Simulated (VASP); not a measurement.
Calculation: modified Becke-Johnson potential (mBJ), VASP's LDA PAW potentials (set 64) (plane waves; VASP).

A VASP calculation is set up with these files.

KPOINTS_OPT:
```
k-points along high-symmetry lines
15
Line-mode
Reciprocal
  0.000000   0.000000   0.000000 ! GAMMA
  0.500000   0.500000   0.000000 ! S

  0.000000   0.000000   0.000000 ! GAMMA
  0.000000   0.000000   0.500000 ! Z

  0.000000   0.000000   0.000000 ! GAMMA
  0.500000   0.000000   0.000000 ! X

  0.000000   0.000000   0.000000 ! GAMMA
  0.000000   0.500000   0.000000 ! Y

  0.000000   0.000000   0.000000 ! GAMMA
  0.500000   0.000000   0.500000 ! U

  0.000000   0.000000   0.000000 ! GAMMA
  0.000000   0.500000   0.500000 ! T

  0.500000   0.500000   0.000000 ! S
  0.500000   0.500000   0.500000 ! R

  0.000000   0.000000   0.500000 ! Z
  0.500000   0.500000   0.500000 ! R
```

**POSCAR**
```
GaN
1
    4.5972939081     0.0000000000     0.0000000000
    0.0000000000     3.2518742020     0.0000000000
    0.0000000000     0.0000000000     3.1070346775
Ga N
2 2
Direct
  0.9971798317   0.0000000000   0.0000000000
  0.4971798317   0.5000000000   0.5000000000
  0.2528201683   0.0000000000   0.5000000000
  0.7528201683   0.5000000000   0.0000000000
```

**INCAR**
```
# general
SYSTEM  = GaN
PREC    = Accurate
ENCUT   = 520   # plane-wave cut-off (eV)
LREAL   = F
LASPH   = T   # aspherical one-centre terms

# electronic loop
EDIFF   = 1E-6
NELM    = 200   # most electronic steps
ALGO    = Normal   # blocked Davidson
LMAXMIX = 4   # l cut-off of mixed one-centre charges
LMIXTAU = T

# smearing
ISMEAR  = 0
SIGMA   = 0.05

# functional
METAGGA = MBJ

# ions
ISIF    = 0

# output
LWAVE   = F
LCHARG  = F
LORBIT  = 11   # lm-projected
```

File KPOINTS:
```
Automatic mesh
0
Gamma
5 7 7
0 0 0
```

POTCAR, in this order: Ga_d N (LDA.64 set). Program: vasp_std. Read from the step before: WAVECAR.

Output of the run:

### OSZICAR
```
       N       E                     dE             d eps       ncg     rms          rms(c)
DAV:   1    -0.626491615768E+02   -0.62649E+02   -0.63743E+00  2760   0.417E+01    0.198E+00
DAV:   2    -0.632624952226E+02   -0.61333E+00   -0.48227E+00  2744   0.315E+01    0.340E+00
DAV:   3    -0.639719797298E+02   -0.70948E+00   -0.50508E-01  2402   0.624E+00    0.395E+00
DAV:   4    -0.628033515935E+02    0.11686E+01   -0.25901E-01  2822   0.654E+00    0.299E+00
DAV:   5    -0.606792506743E+02    0.21241E+01   -0.54518E-01  2864   0.498E+00    0.103E+00
DAV:   6    -0.599864970577E+02    0.69275E+00   -0.28240E-02  3030   0.200E+00    0.677E-01
DAV:   7    -0.596255745006E+02    0.36092E+00   -0.53885E-02  2290   0.174E+00    0.506E-01
DAV:   8    -0.596543895316E+02   -0.28815E-01   -0.30662E-03  2756   0.546E-01    0.557E-01
DAV:   9    -0.590690543762E+02    0.58534E+00   -0.26701E-02  2342   0.152E+00    0.146E-01
DAV:  10    -0.589213268013E+02    0.14773E+00   -0.37574E-03  2984   0.756E-01    0.514E-02
DAV:  11    -0.589428982157E+02   -0.21571E-01   -0.45121E-04  2968   0.238E-01    0.601E-02
DAV:  12    -0.588799020183E+02    0.62996E-01   -0.49405E-04  2726   0.241E-01    0.177E-02
DAV:  13    -0.589075483553E+02   -0.27646E-01   -0.14542E-04  2146   0.102E-01    0.326E-02
DAV:  14    -0.588805699977E+02    0.26978E-01   -0.34685E-05  3010   0.687E-02    0.115E-02
DAV:  15    -0.588740014699E+02    0.65685E-02   -0.17115E-05  2556   0.446E-02    0.867E-03
DAV:  16    -0.588588073485E+02    0.15194E-01   -0.94207E-06  2562   0.287E-02    0.117E-02
DAV:  17    -0.588604222866E+02   -0.16149E-02   -0.88075E-07  1394   0.107E-02    0.907E-03
DAV:  18    -0.588623778017E+02   -0.19555E-02   -0.67718E-07  1074   0.824E-03    0.675E-03
DAV:  19    -0.588629337187E+02   -0.55592E-03   -0.33680E-07  1068   0.580E-03    0.619E-03
DAV:  20    -0.588641325390E+02   -0.11988E-02   -0.21090E-07  1074   0.644E-03    0.468E-03
DAV:  21    -0.588647892326E+02   -0.65669E-03   -0.11682E-07  1074   0.326E-03    0.419E-03
DAV:  22    -0.588650165899E+02   -0.22736E-03   -0.32842E-08  1074   0.185E-03    0.394E-03
DAV:  23    -0.588657209075E+02   -0.70432E-03   -0.17693E-08  1062   0.338E-03    0.280E-03
DAV:  24    -0.588665978960E+02   -0.87699E-03   -0.21864E-08  1056   0.420E-03    0.130E-03
DAV:  25    -0.588668285145E+02   -0.23062E-03   -0.26802E-08  1056   0.220E-03    0.908E-04
DAV:  26    -0.588671442472E+02   -0.31573E-03   -0.15781E-08  1056   0.171E-03    0.413E-04
DAV:  27    -0.588671670461E+02   -0.22799E-04   -0.14197E-08  1056   0.971E-04    0.187E-04
DAV:  28    -0.588673097520E+02   -0.14271E-03   -0.38990E-09  1056   0.119E-03    0.394E-05
DAV:  29    -0.588673053491E+02    0.44029E-05   -0.27933E-09  1056   0.455E-04    0.416E-05
DAV:  30    -0.588672929104E+02    0.12439E-04   -0.11906E-09  1056   0.346E-04    0.556E-05
DAV:  31    -0.588673295372E+02   -0.36627E-04   -0.32856E-10  1056   0.174E-04    0.279E-05
DAV:  32    -0.588673312607E+02   -0.17234E-05   -0.13053E-10  1056   0.129E-04    0.243E-05
DAV:  33    -0.588673446872E+02   -0.13427E-04   -0.71754E-11  1056   0.796E-05    0.983E-06
DAV:  34    -0.588673476383E+02   -0.29510E-05   -0.41089E-11  1056   0.581E-05    0.448E-06
DAV:  35    -0.588673474546E+02    0.18362E-06   -0.17474E-11  1056   0.368E-05
   1 F= -.58867347E+02 E0= -.58867347E+02  d E =-.208012E-17
       N       E                     dE             ncg
       N       E                     dE             ncg
       N       E                     dE             ncg
```

**OUTCAR**
```
------------------------ aborting loop because EDIFF is reached ----------------------------------------
  volume of cell :       46.45
      direct lattice vectors                 reciprocal lattice vectors
     4.597293908  0.000000000  0.000000000     0.217519267  0.000000000  0.000000000
     0.000000000  3.251874202  0.000000000     0.000000000  0.307514971  0.000000000
     0.000000000  0.000000000  3.107034678     0.000000000  0.000000000  0.321850286
  FREE ENERGIE OF THE ION-ELECTRON SYSTEM (eV)
  ---------------------------------------------------
  free  energy   TOTEN  =       -58.8673474546 eV

  energy  without entropy=      -58.8673474546  energy(sigma->0) =      -58.86734745

     CMBJ =    1.0000

     CMBJA=   -0.0120

     CMBJB=    1.0230

     CMBJE=    0.5000

    CMBJ =    1.3325

 total charge

# of ion       s       p       d       tot
------------------------------------------
    1        0.636   0.683  10.178  11.496
    2        0.636   0.683  10.178  11.496
    3        1.283   2.548   0.000   3.831
    4        1.283   2.548   0.000   3.831
--------------------------------------------------
tot          3.837   6.463  20.355  30.655
```
(Selected blocks of OUTCAR.)

### OUTCAR
```
 val. band max:        5.8271928345   @ k =   0.0000   0.0000   0.0000

 cond. band min:       8.3852063448   @ k =   0.0000   0.0000   0.0000


 Fermi energy:         6.1084611929

 k-point     1 :       0.0000    0.0000    0.0000
  band No.  band energies     occupation
      1     -10.5250      2.00000
      2      -9.5664      2.00000
      3      -7.7201      2.00000
      4      -7.7003      2.00000
      5      -7.6985      2.00000
      6      -7.4879      2.00000
      7      -7.4521      2.00000
      8      -7.4131      2.00000
      9      -7.3066      2.00000
     10      -7.3064      2.00000
     11      -7.2450      2.00000
     12      -6.1328      2.00000
     13      -0.0008      2.00000
     14       3.0122      2.00000
     15       3.5953      2.00000
     16       5.5587      2.00000
     17       5.5760      2.00000
     18       5.8272      2.00000
     19       8.3852      0.00000
     20      10.2461      0.00000
     21      13.9913      0.00000
     22      16.7301      0.00000

 k-point     2 :       0.2000    0.0000    0.0000
  band No.  band energies     occupation
      1     -10.4088      2.00000
      2      -9.6236      2.00000
      3      -7.6787      2.00000
      4      -7.6739      2.00000
      5      -7.6719      2.00000
      6      -7.4781      2.00000
      7      -7.4739      2.00000
      8      -7.4433      2.00000
      9      -7.3164      2.00000
     10      -7.3006      2.00000
     11      -7.2509      2.00000
     12      -6.4394      2.00000
     13       0.5155      2.00000
     14       3.2190      2.00000
     15       3.7829      2.00000
     16       4.6822      2.00000
     17       5.2634      2.00000
     18       5.5801      2.00000
     19       9.3362      0.00000
     20      10.5615      0.00000
     21      14.1031      0.00000
     22      16.5634      0.00000

 k-point     3 :       0.4000    0.0000    0.0000
  band No.  band energies     occupation
      1     -10.1193      2.00000
...
```

mBJ is a potential without an energy functional, so only the levels count.

The compound is GaN in the zinc blende structure, a metastable form; wurtzite is the usual one. This cell is a film held at an in-plane strain of +3 % and +3 %.
